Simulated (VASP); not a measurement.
Computed with PBEsol GGA, VASP's PBE PAW potentials (set 64) (plane waves; VASP).

VASP input:

### POSCAR
```
HgS
1
    2.0810216652    -3.6044349534     0.0000000000
    2.0810216652     3.6044349534    -0.0000000000
    0.0000000000    -0.0000000000     9.4808650324
Hg S
3 3
Direct
  0.7200770124   0.0000000000   0.6666670000
  0.0000000000   0.7200770124   0.3333330000
  0.2799229876   0.2799229876   0.0000000000
  0.4945244283   0.0000000000   0.1666670000
  0.0000000000   0.4945244283   0.8333330000
  0.5054755717   0.5054755717   0.5000000000
```

**KPOINTS**
```
Automatic mesh
0
Gamma
 6 6 2
0 0 0
```

### INCAR
```
SYSTEM = HgS
PREC = Accurate
ENCUT = 400
EDIFF = 1E-6
NELM = 100
ALGO = Normal
LREAL = .FALSE.
LASPH = .TRUE.
ISMEAR = 0
SIGMA = 0.05
GGA = PS
LMAXMIX = 6
LWAVE = .FALSE.
LCHARG = .FALSE.
IBRION = 2
ISIF = 3
NSW = 60
EDIFFG = -0.02
```

POTCAR, in this order: Hg S (PBE.64 set). Program: vasp_std.

The resulting files:

### OSZICAR
```
...
DAV:  14    -0.157602336654E+02    0.13464E-05   -0.71434E-06  1024   0.243E-02    0.579E-03
DAV:  15    -0.157602338720E+02   -0.20656E-06   -0.85317E-07   552   0.600E-03
   1 F= -.15760234E+02 E0= -.15760234E+02  d E =-.157602E+02
       N       E                     dE             d eps       ncg     rms          rms(c)
DAV:   1    -0.157608070798E+02   -0.57341E-03   -0.59213E-02   912   0.139E+00    0.149E-01
DAV:   2    -0.157605002838E+02    0.30680E-03   -0.14915E-03  1000   0.316E-01    0.515E-02
DAV:   3    -0.157604692153E+02    0.31068E-04   -0.10593E-04  1056   0.720E-02    0.461E-02
DAV:   4    -0.157604658742E+02    0.33411E-05   -0.10101E-05  1008   0.161E-02    0.147E-02
DAV:   5    -0.157604657240E+02    0.15024E-06   -0.51179E-06   864   0.202E-02
   2 F= -.15760466E+02 E0= -.15760466E+02  d E =-.231852E-03
       N       E                     dE             d eps       ncg     rms          rms(c)
DAV:   1    -0.157641191806E+02   -0.36533E-02   -0.53222E-01   896   0.417E+00    0.442E-01
DAV:   2    -0.157613824685E+02    0.27367E-02   -0.13444E-02   984   0.943E-01    0.153E-01
DAV:   3    -0.157611003572E+02    0.28211E-03   -0.96246E-04  1056   0.217E-01    0.137E-01
DAV:   4    -0.157610601738E+02    0.40183E-04   -0.89491E-05  1032   0.487E-02    0.439E-02
DAV:   5    -0.157610510458E+02    0.91279E-05   -0.46891E-05  1048   0.608E-02    0.180E-02
DAV:   6    -0.157610529512E+02   -0.19054E-05   -0.61911E-06   944   0.143E-02    0.658E-03
DAV:   7    -0.157610530273E+02   -0.76050E-07   -0.50883E-07   464   0.656E-03
   3 F= -.15761053E+02 E0= -.15761053E+02  d E =-.819155E-03
       N       E                     dE             d eps       ncg     rms          rms(c)
DAV:   1    -0.157740457707E+02   -0.12993E-01   -0.21249E+00   896   0.831E+00    0.879E-01
DAV:   2    -0.157630586009E+02    0.10987E-01   -0.54184E-02   976   0.189E+00    0.304E-01
DAV:   3    -0.157619277389E+02    0.11309E-02   -0.39096E-03  1056   0.438E-01    0.273E-01
DAV:   4    -0.157617616270E+02    0.16611E-03   -0.35299E-04  1032   0.987E-02    0.873E-02
DAV:   5    -0.157617165520E+02    0.45075E-04   -0.18968E-04  1048   0.122E-01    0.364E-02
DAV:   6    -0.157617210711E+02   -0.45191E-05   -0.24849E-05   960   0.288E-02    0.131E-02
DAV:   7    -0.157617211838E+02   -0.11269E-06   -0.20928E-06   576   0.132E-02
   4 F= -.15761721E+02 E0= -.15761721E+02  d E =-.148731E-02
       N       E                     dE             d eps       ncg     rms          rms(c)
DAV:   1    -0.157648261482E+02   -0.31051E-02   -0.52332E-01   896   0.414E+00    0.439E-01
DAV:   2    -0.157621249759E+02    0.27012E-02   -0.13288E-02   976   0.941E-01    0.153E-01
DAV:   3    -0.157618465747E+02    0.27840E-03   -0.95171E-04  1056   0.217E-01    0.137E-01
DAV:   4    -0.157618067468E+02    0.39828E-04   -0.89023E-05  1032   0.488E-02    0.438E-02
DAV:   5    -0.157617975352E+02    0.92116E-05   -0.47155E-05  1056   0.612E-02    0.178E-02
DAV:   6    -0.157617994131E+02   -0.18779E-05   -0.62424E-06   944   0.144E-02    0.664E-03
DAV:   7    -0.157617994976E+02   -0.84542E-07   -0.52078E-07   464   0.665E-03
   5 F= -.15761799E+02 E0= -.15761799E+02  d E =-.156563E-02
       N       E                     dE             d eps       ncg     rms          rms(c)
DAV:   1    -0.157618789767E+02   -0.79564E-04   -0.83027E-03   896   0.460E-01    0.247E-02
DAV:   2    -0.157618846419E+02   -0.56652E-05   -0.82148E-05  1040   0.497E-02    0.863E-03
DAV:   3    -0.157618842060E+02    0.43587E-06   -0.11425E-06   672   0.701E-03
   6 F= -.15761884E+02 E0= -.15761884E+02  d E =-.847084E-04
       N       E                     dE             d eps       ncg     rms          rms(c)
DAV:   1    -0.157620719784E+02   -0.18734E-03   -0.74644E-02   896   0.138E+00    0.735E-02
DAV:   2    -0.157621226339E+02   -0.50656E-04   -0.72838E-04  1024   0.148E-01    0.256E-02
DAV:   3    -0.157621192155E+02    0.34185E-05   -0.11237E-05  1056   0.212E-02    0.160E-02
DAV:   4    -0.157621182881E+02    0.92739E-06   -0.49748E-06   872   0.116E-02
   7 F= -.15762118E+02 E0= -.15762118E+02  d E =-.318790E-03
       N       E                     dE             d eps       ncg     rms          rms(c)
DAV:   1    -0.157623111337E+02   -0.19192E-03   -0.29878E-01   896   0.276E+00    0.149E-01
DAV:   2    -0.157625184399E+02   -0.20731E-03   -0.29528E-03  1024   0.296E-01    0.506E-02
DAV:   3    -0.157625049600E+02    0.13480E-04   -0.45389E-05  1048   0.428E-02    0.312E-02
DAV:   4    -0.157625008207E+02    0.41392E-05   -0.19665E-05  1032   0.228E-02    0.117E-02
DAV:   5    -0.157625017433E+02   -0.92252E-06   -0.24386E-06   800   0.815E-03
   8 F= -.15762502E+02 E0= -.15762502E+02  d E =-.702246E-03
       N       E                     dE             d eps       ncg     rms          rms(c)
DAV:   1    -0.157621561851E+02    0.34464E-03   -0.11944E+00   896   0.552E+00    0.294E-01
DAV:   2    -0.157629956121E+02   -0.83943E-03   -0.11863E-02  1024   0.591E-01    0.994E-02
DAV:   3    -0.157629434235E+02    0.52189E-04   -0.18017E-04  1056   0.857E-02    0.613E-02
DAV:   4    -0.157629263362E+02    0.17087E-04   -0.75457E-05  1032   0.447E-02    0.235E-02
DAV:   5    -0.157629287658E+02   -0.24296E-05   -0.95576E-06   920   0.160E-02    0.818E-03
DAV:   6    -0.157629290840E+02   -0.31816E-06   -0.68379E-07   544   0.600E-03
   9 F= -.15762929E+02 E0= -.15762929E+02  d E =-.112959E-02
       N       E                     dE             d eps       ncg     rms          rms(c)
DAV:   1    -0.157628155004E+02    0.11327E-03   -0.24864E-01   896   0.252E+00    0.137E-01
DAV:   2    -0.157629897257E+02   -0.17423E-03   -0.24718E-03  1024   0.271E-01    0.456E-02
DAV:   3    -0.157629784857E+02    0.11240E-04   -0.37713E-05  1056   0.390E-02    0.282E-02
DAV:   4    -0.157629750409E+02    0.34448E-05   -0.16209E-05  1032   0.206E-02    0.106E-02
DAV:   5    -0.157629758257E+02   -0.78480E-06   -0.19642E-06   720   0.734E-03
  10 F= -.15762976E+02 E0= -.15762976E+02  d E =-.117633E-02
       N       E                     dE             d eps       ncg     rms          rms(c)
DAV:   1    -0.157630571330E+02   -0.82092E-04   -0.21608E-02   896   0.734E-01    0.217E-02
DAV:   2    -0.157630571093E+02    0.23696E-07   -0.79292E-05  1064   0.614E-02    0.880E-03
DAV:   3    -0.157630559885E+02    0.11209E-05   -0.23565E-06   616   0.977E-03    0.665E-03
DAV:   4    -0.157630559166E+02    0.71821E-07   -0.96525E-07   504   0.560E-03
  11 F= -.15763056E+02 E0= -.15763056E+02  d E =-.800910E-04
       N       E                     dE             d eps       ncg     rms          rms(c)
DAV:   1    -0.157632870992E+02   -0.23111E-03   -0.19446E-01   896   0.220E+00    0.627E-02
DAV:   2    -0.157632876019E+02   -0.50275E-06   -0.71940E-04  1056   0.185E-01    0.276E-02
DAV:   3    -0.157632769766E+02    0.10625E-04   -0.23101E-05  1032   0.292E-02    0.200E-02
DAV:   4    -0.157632743360E+02    0.26406E-05   -0.58309E-06  1072   0.139E-02    0.852E-03
DAV:   5    -0.157632747517E+02   -0.41566E-06   -0.86536E-07   488   0.628E-03
  12 F= -.15763275E+02 E0= -.15763275E+02  d E =-.298926E-03
       N       E                     dE             d eps       ncg     rms          rms(c)
DAV:   1    -0.157636640226E+02   -0.38969E-03   -0.77752E-01   896   0.440E+00    0.125E-01
DAV:   2    -0.157636690455E+02   -0.50229E-05   -0.28873E-03  1056   0.367E-01    0.547E-02
DAV:   3    -0.157636259801E+02    0.43065E-04   -0.92952E-05  1032   0.589E-02    0.394E-02
DAV:   4    -0.157636142504E+02    0.11730E-04   -0.22336E-05  1072   0.271E-02    0.169E-02
DAV:   5    -0.157636145787E+02   -0.32830E-06   -0.36784E-06   944   0.125E-02
  13 F= -.15763615E+02 E0= -.15763615E+02  d E =-.638753E-03
```

OUTCAR:
```
------------------------ aborting loop because EDIFF is reached ----------------------------------------
  FORCE on cell =-STRESS in cart. coord.  units (eV):
  Direction    XX          YY          ZZ          XY          YZ          ZX
  --------------------------------------------------------------------------------------
  Total       -0.0003253     -0.0003253      0.0291659      0.0000000     -0.0000000      0.0000000
  in kB       -0.0037187     -0.0037187      0.3334437      0.0000000     -0.0000000      0.0000000
  external PRESSURE =       0.1086688 kB  Pullay stress =       0.0000000 kB
  volume of cell :      140.14
      direct lattice vectors                 reciprocal lattice vectors
     2.071839538 -3.588531047 -0.000000000     0.241331431 -0.139332778 -0.000000000
     2.071839538  3.588531047  0.000000000     0.241331431  0.139332778 -0.000000000
     0.000000000  0.000000000  9.424544527     0.000000000 -0.000000000  0.106105923
  FREE ENERGIE OF THE ION-ELECTRON SYSTEM (eV)
  ---------------------------------------------------
  free  energy   TOTEN  =       -15.7636145787 eV

  energy  without entropy=      -15.7636145787  energy(sigma->0) =      -15.76361458

 reached required accuracy - stopping structural energy minimisation
```
(Selected blocks of OUTCAR.)

**CONTCAR**
```
HgS
   1.00000000000000
     2.0718395382198804   -3.5885310469568310   -0.0000000000000000
     2.0718395382198804    3.5885310469568310    0.0000000000000000
     0.0000000000000000    0.0000000000000000    9.4245445272766890
  Hg              S
     3     3
Direct
     0.7101640738067391    0.9999999999983458    0.6666669999999968
     0.9999999999983458    0.7101640738067391    0.3333330000000032
     0.2898359261949154    0.2898359261949154    0.0000000000000000
     0.5019790075790560    0.0000000000015111    0.1666669999999968
     0.0000000000015111    0.5019790075790560    0.8333330000000032
     0.4980209924194329    0.4980209924194329    0.5000000000000000
```

File OUTCAR:
```
 val. band max:        2.2659810473   @ k =   0.0000   0.0000   0.0000

 cond. band min:       3.5167379400   @ k =   0.0000   0.0000   0.0000


 Fermi energy:         2.5309811785

 k-point     1 :       0.0000    0.0000    0.0000
  band No.  band energies     occupation
      1     -11.0081      2.00000
      2     -10.0418      2.00000
      3     -10.0417      2.00000
      4      -4.9363      2.00000
      5      -4.9363      2.00000
      6      -4.5277      2.00000
      7      -4.4732      2.00000
      8      -4.4732      2.00000
      9      -4.1627      2.00000
     10      -4.0257      2.00000
     11      -3.9522      2.00000
     12      -3.9522      2.00000
     13      -3.7215      2.00000
     14      -3.7215      2.00000
     15      -3.6021      2.00000
     16      -3.6021      2.00000
     17      -3.5531      2.00000
     18      -3.5414      2.00000
     19      -1.8771      2.00000
     20      -1.8771      2.00000
     21       0.4908      2.00000
     22       0.8499      2.00000
     23       0.8500      2.00000
     24       0.8649      2.00000
     25       1.9466      2.00000
     26       2.2660      2.00000
     27       2.2660      2.00000
     28       3.5167      0.00000
     29       5.4384      0.00000
     30       5.4385      0.00000
     31       7.1285      0.00000
     32       7.1285      0.00000

 k-point     2 :       0.1667    0.0000    0.0000
  band No.  band energies     occupation
      1     -10.8698      2.00000
      2     -10.0260      2.00000
      3      -9.9852      2.00000
      4      -4.9931      2.00000
      5      -4.9581      2.00000
      6      -4.4939      2.00000
      7      -4.3906      2.00000
      8      -4.2862      2.00000
      9      -4.1461      2.00000
     10      -4.0099      2.00000
     11      -3.9280      2.00000
     12      -3.9177      2.00000
     13      -3.7431      2.00000
     14      -3.7128      2.00000
     15      -3.6529      2.00000
     16      -3.5797      2.00000
...
```

Without a dispersion term in the relaxation, distances and binding between the weakly bound layers, chains or molecules are unreliable, and so is what depends on them. Unless said otherwise, spin-orbit coupling is left out, though it shifts the bands of the heavy elements here.

The compound is HgS in the cinnabar structure. This run relaxes it. Symmetry was kept, so distortions that lower it aren't found. The start is the result of an earlier pass.
